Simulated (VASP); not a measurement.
A 63-atom supercell of GaAs (zinc blende) holds As vacancy in charge state +1. It is relaxed twice, once without spin polarisation (0 μB) and once with the total moment held at 2 μB. Level of theory: PBE GGA, VASP's PBE PAW potentials (set 64) (plane waves; VASP). Run with PREC = Normal, LREAL = Auto, ISYM = 0, NELECT = 250.0, EDIFF = 1E-5, 400 eV cut-off, 1×1×1 Γ-centred mesh, Gaussian smearing of 0.050 eV, potentials Ga As.

The cell is charged, with a uniform compensating background. The supercell is sampled at Γ alone, which is coarse: total energies, pressure and levels can be off, energies of defects by several tenths of an eV.

### Question
Which spin state lies lower, and by how much?

### Answer
The state with 0 μB lies lower, by 0.51 eV. At 2 μB the smearing leaves some levels partly filled, so this is not a triplet with whole occupations; a distortion that splits these levels could lower it and narrow the difference.

The cell is a supercell with a defect, built from GaAs (zinc blende).
